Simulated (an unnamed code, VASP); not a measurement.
# P (blue phosphorene 3 layers, AA'): VASP beside the unnamed code, part 2 of 2

One calculation is typed for both programs; each brings its own data sets. How far apart do they land? Of the first pair: The structure shown is the start of the unnamed-code relaxation below; VASP solves that cell, so the two are compared at the walk's first step.

VASP 6.6.1 and the unnamed code.

So far: Starting point; the unnamed code: relaxation, PBE with D3(BJ); VASP: single point, PBE with D3(BJ), start cell, pair 1.

## 3. VASP: single point, PBE with D3(BJ), start cell, pair 1 (continued)

Level of this step: PBE with D3(BJ); plane waves and PAW (P) (VASP).

Numbers of over 12 decimals in the logs are rounded to 6 here.

Parts of OUTCAR (step 3):

```text
ion  position               nearest neighbor table
   1  0.667  0.333  0.401-   2 2.26   2 2.26   2 2.26
   2  0.333  0.667  0.425-   1 2.26   1 2.26   1 2.26
   3  0.333  0.667  0.488-   4 2.26   4 2.26   4 2.26
   4  0.667  0.333  0.512-   3 2.26   3 2.26   3 2.26
   5  0.667  0.333  0.575-   6 2.26   6 2.26   6 2.26
   6  0.333  0.667  0.599-   5 2.26   5 2.26   5 2.26

  LATTYP: Found a hexagonal cell.
 ALAT       =     3.2800000000
 C/A-ratio  =    15.6158536585

 Subroutine GETGRP returns: Found 12 space group operations
 (whereof 12 operations were pure point group operations)

The static configuration has the point symmetry D_3d.

 Found     19 irreducible k-points:

   k-points           NKPTS =     19   k-points in BZ     NKDIM =     19   number of bands    NBANDS=     21

   dimension x,y,z NGX =    24 NGY =   24 NGZ =  336
   dimension x,y,z NGXF=    48 NGYF=   48 NGZF=  672

   ENCUT  =  400.0 eV  29.40 Ry    5.42 a.u.   5.35  5.35 83.53*2*pi/ulx,y,z

   NELECT =      30.0000    total number of electrons

 k-points in reciprocal lattice and weights: Automatic mesh
   0.00000000  0.00000000  0.00000000       0.007
   0.08333333 -0.00000000  0.00000000       0.042
   0.16666667  0.00000000  0.00000000       0.042
   0.25000000  0.00000000  0.00000000       0.042
   0.33333333 -0.00000000  0.00000000       0.042
   0.41666667 -0.00000000  0.00000000       0.042
   0.50000000  0.00000000  0.00000000       0.021
   0.08333333  0.08333333  0.00000000       0.042
   0.16666667  0.08333333  0.00000000       0.083
[...]
0.33333333  0.25000000  0.00000000       0.083
   0.33333333  0.33333333  0.00000000       0.014

 dipolmoment           0.000000      0.000000     -0.000000 electrons x Angstroem

 average (electrostatic) potential at core
       1 -91.5216       2 -91.5118       3 -91.4860       4 -91.4860       5 -91.5118
       6 -91.5216

 E-fermi :  -2.0234

 k-point     1 :       0.0000    0.0000    0.0000
  band No.  band energies     occupation
    ...
     11      -3.5818      2.00000
     12      -3.5818      2.00000
     13      -3.5344      2.00000
     14      -3.5344      2.00000
     15      -2.2527      1.97981
     16       0.2925      0.00000
     17       0.3327      0.00000
     18       0.3332      0.00000
     19       0.3814      0.00000
     20       0.4390      0.00000
    ...

 k-point     2 :       0.0833   -0.0000    0.0000
  band No.  band energies     occupation
    ...
     11      -3.8684      2.00000
     12      -3.8299      2.00000
     13      -3.7815      2.00000
     14      -3.6631      2.00000
     15      -2.2104      1.95353
     16       0.0041      0.00000
     17       0.1272      0.00000
     18       0.2477      0.00000
     19       0.6329      0.00000
     20       0.7505      0.00000
    ...

 k-point     3 :       0.1667    0.0000    0.0000
  band No.  band energies     occupation
    ...
     11      -4.4062      2.00000
     12      -4.3658      2.00000
     13      -4.3157      2.00000
     14      -3.5180      2.00000
     15      -2.1584      1.87400
     16      -0.7225      0.00000
     17      -0.5426      0.00000
     18      -0.3554      0.00000
     19       1.2080      0.00000
     20       1.3784      0.00000
    ...

 Edisp (eV)   -1.71846

  Total      -1.35938    -1.35938     3.24372     0.00000    -0.00000     0.00000
  in kB      -4.56387    -4.56387    10.89020     0.00000    -0.00000     0.00000
  external pressure =        0.59 kB  Pullay stress =        0.00 kB

  energy-cutoff  :      400.00
  volume of cell :      477.22
      direct lattice vectors                 reciprocal lattice vectors
     3.280000000  0.000000000  0.000000000     0.304878049  0.176021444  0.000000000
    -1.640000000  2.840563000  0.000000000     0.000000000  0.352042887  0.000000000
     0.000000000  0.000000000 51.220000000     0.000000000  0.000000000  0.019523624

 POSITION                                       TOTAL-FORCE (eV/Angst)
 -----------------------------------------------------------------------------------
      1.64000      0.94685     20.55000        -0.000000      0.000000      0.001411
      0.00000      1.89371     21.79000        -0.000000     -0.000000     -0.498154
      0.00000      1.89371     24.99000         0.000000      0.000000      0.434445
      1.64000      0.94685     26.23000        -0.000000     -0.000000     -0.434445
      1.64000      0.94685     29.43000         0.000000      0.000000      0.498154
      0.00000      1.89371     30.67000         0.000000     -0.000000     -0.001411
 -----------------------------------------------------------------------------------
    total drift:                               -0.000000     -0.000000      0.000000

  FREE ENERGIE OF THE ION-ELECTRON SYSTEM (eV)
  ---------------------------------------------------
  free  energy   TOTEN  =       -33.4125895468 eV

  energy  without entropy=      -33.4057038368  energy(sigma->0) =      -33.40914669

 vacuum level on the upper side and lower side of the slab         2.751         2.751

 total charge
# of ion       s       p       d       tot
------------------------------------------
    1        1.097   1.351   0.000   2.449
    2        1.104   1.356   0.000   2.459
    3        1.105   1.353   0.000   2.458
    4        1.105   1.353   0.000   2.458
    5        1.104   1.356   0.000   2.459
    6        1.097   1.351   0.000   2.449
--------------------------------------------------
tot          6.612   8.120   0.000  14.732

[... 3 further parts left out ...]
```

## 4. Differences

Known differences besides the potentials themselves: the unnamed code cuts the interaction across the vacuum, VASP repeats the sheet with a dipole correction (LDIPOL); the cutoff is 420 eV in the unnamed code and 400 eV in VASP. Total energies have different zeros and are not compared.

Forces (eV/Å; atoms numbered as in POSCAR):

```csv
atom,"unnamed code x, y, z","VASP x, y, z"
P1,"0.000, 0.000, -0.076","0.000, 0.000, 0.001"
P2,"0.000, 0.000, -0.409","0.000, 0.000, -0.498"
P3,"0.000, 0.000, 0.352","0.000, 0.000, 0.434"
P4,"0.000, 0.000, -0.352","0.000, 0.000, -0.434"
P5,"0.000, 0.000, 0.409","0.000, 0.000, 0.498"
P6,"0.000, 0.000, 0.076","0.000, 0.000, -0.001"
```

The forces differ by 48 meV/Å r.m.s., which is 21.8 % of the r.m.s. force of 0.220 eV/Å (both taken over all components). Where the cell holds vacuum, a pressure given here is an average over it and none of the material.

## 5. The unnamed code: relaxation, PBE with D3(BJ)

This run makes the geometry at which the two programs are then compared.

The structure compared here is the end of the unnamed-code relaxation.

This is the run of step 2 again, met here at its other cell.

## 6. VASP: single point, PBE with D3(BJ), relaxed cell, pair 2

The same cell, functional, mesh and smearing now go to VASP, with its own data sets.

Input file INCAR:

```
SYSTEM = P
PREC = Accurate
ENCUT = 400
EDIFF = 1E-06
NELM = 120
ISMEAR = -1
SIGMA = 0.05
LREAL = .FALSE.
ALGO = Normal
GGA = PE
IVDW = 12
NBANDS = 21
LORBIT = 11
LWAVE = .FALSE.
LCHARG = .FALSE.
ISIF = 2
LDIPOL = .TRUE.
IDIPOL = 3
DIPOL = 0.5 0.5 0.5
LVHAR = .TRUE.
LASPH = .TRUE.
GGA_COMPAT = .FALSE.
EFERMI = MIDGAP
NELMDL = -8
KPAR = 2
```

Input file POSCAR:

```
P
1.0
    3.2488749968      0.0000000000      0.0000000000
   -1.6244374984      2.8136082810      0.0000000000
    0.0000000000      0.0000000000     51.2200000002
P
6
Direct
    0.6666666667      0.3333333333      0.3871502060
    0.3333333333      0.6666666667      0.4114888339
    0.3333333333      0.6666666667      0.4878323759
    0.6666666667      0.3333333333      0.5121676241
    0.6666666667      0.3333333333      0.5885111661
    0.3333333333      0.6666666667      0.6128497940
```

Input file KPOINTS:

```
Automatic mesh
0
Gamma
12 12 1
0 0 0
```

The projector-augmented-wave data sets are P (PBE family, release 64).

The run is started by

```sh
$ mpirun -np 2 vasp_std
```

The program printed:

```text
[banner, memory and clock lines left out]
running    2 mpi-ranks, on    1 nodes
[...]
LDA part: xc-table for (Slater+PW92), standard interpolation
 [... a notice as in an earlier step ...]

 POSCAR, INCAR and KPOINTS ok, starting setup
[...]
entering main loop
       N       E                     dE             d eps       ncg     rms          rms(c)
DAV:   1     0.205899585684E+03    0.20590E+03   -0.81927E+03   814   0.812E+02
DAV:   2    -0.551586340240E+01   -0.21142E+03   -0.19850E+03  1189   0.171E+02
DAV:   3    -0.315865476432E+02   -0.26071E+02   -0.25809E+02   959   0.708E+01
DAV:   4    -0.324042845943E+02   -0.81774E+00   -0.81436E+00  1087   0.158E+01
[...]
DAV:  24    -0.321254432334E+02   -0.31392E-05   -0.30870E-08   528   0.768E-04    0.762E-04
DAV:  25    -0.321254465101E+02   -0.32767E-05   -0.58739E-08   546   0.723E-04    0.510E-04
DAV:  26    -0.321254472710E+02   -0.76088E-06   -0.95934E-09   498   0.407E-04
   1 F= -.33688960E+02 E0= -.33688960E+02  d E =-.451299E-06
```

From OUTCAR (step 6):

```text
 Edisp (eV)   -1.56351

  Total      -0.22796    -0.22796    -0.33851     0.00000    -0.00000     0.00000
  in kB      -0.78007    -0.78007    -1.15837     0.00000    -0.00000     0.00000
  external pressure =       -0.91 kB  Pullay stress =        0.00 kB

 POSITION                                       TOTAL-FORCE (eV/Angst)
 -----------------------------------------------------------------------------------
      1.62444      0.93787     19.82983         0.000000      0.000000      0.088713
     -0.00000      1.87574     21.07646         0.000000      0.000000     -0.089734
     -0.00000      1.87574     24.98677        -0.000000      0.000000      0.089691
      1.62444      0.93787     26.23323         0.000000     -0.000000     -0.089691
      1.62444      0.93787     30.14354        -0.000000      0.000000      0.089734
     -0.00000      1.87574     31.39017        -0.000000     -0.000000     -0.088713
 -----------------------------------------------------------------------------------
    total drift:                                0.000000     -0.000000      0.000000

  FREE ENERGIE OF THE ION-ELECTRON SYSTEM (eV)
  ---------------------------------------------------
  free  energy   TOTEN  =       -33.6889601773 eV

  energy  without entropy=      -33.6889597260  energy(sigma->0) =      -33.68895995

[... 1 part as in an earlier step ...]

[... 2 further parts left out ...]
[key lines of the parts left out:]
E-fermi :  -2.2505
```

## 7. Differences

Compared:

```csv
quantity,unnamed code,VASP,difference
gap on the k mesh (eV),1.286,1.326,-0.040
```

Forces (eV/Å; atoms numbered as in POSCAR):

```csv
atom,"unnamed code x, y, z","VASP x, y, z"
P1,"0.000, 0.000, 0.000","0.000, 0.000, 0.089"
P2,"0.000, 0.000, 0.000","0.000, 0.000, -0.090"
P3,"0.000, 0.000, 0.000","0.000, 0.000, 0.090"
P4,"0.000, 0.000, 0.000","0.000, 0.000, -0.090"
P5,"0.000, 0.000, 0.000","0.000, 0.000, 0.090"
P6,"0.000, 0.000, 0.000","0.000, 0.000, -0.089"
```

The forces differ by 52 meV/Å r.m.s., where the r.m.s. force is 0.000 eV/Å in the unnamed code and 0.052 eV/Å in VASP: the atoms lie near their places of rest in the unnamed code, so a percentage would say little (all taken over all components). A gap on the mesh is an upper bound, since the band edges may lie between its points. Where the cell holds vacuum, a pressure given here is an average over it and none of the material.

## 8. What came out

```json
{
 "r.m.s. force difference (single point, PBE with D3(BJ), start cell, pair 1)": "22 % of the r.m.s. force",
 "r.m.s. force difference (single point, PBE with D3(BJ), relaxed cell, pair 2)": "52 meV/Å"
}
```

The r.m.s. force difference is 22 % of the r.m.s. force (single point, PBE with D3(BJ), start cell, pair 1), beyond the 3 % picked in this series as the mark of a large difference. What causes the difference of the single point, PBE with D3(BJ), start cell, pair 1 pair stays open here. What causes the difference of the single point, PBE with D3(BJ), relaxed cell, pair 2 pair stays open here. How closely two codes agree says nothing of how well the functional describes the real material.

[Lines on the potential files, build, host, timing and source positions are cut from VASP's logs without a mark.]

[Logs are printed without paths, hosts, clocks, repeated set-up lines and the standing remarks that a program may print on its own settings, such as how far it seeks lower states.]

[Hosts, paths, dates, database ids (printed as entryN), source tags and the programs' standing remarks are cut or masked in the printed files.]

[VASP runs that did not converge can be left out without a line of their own.]
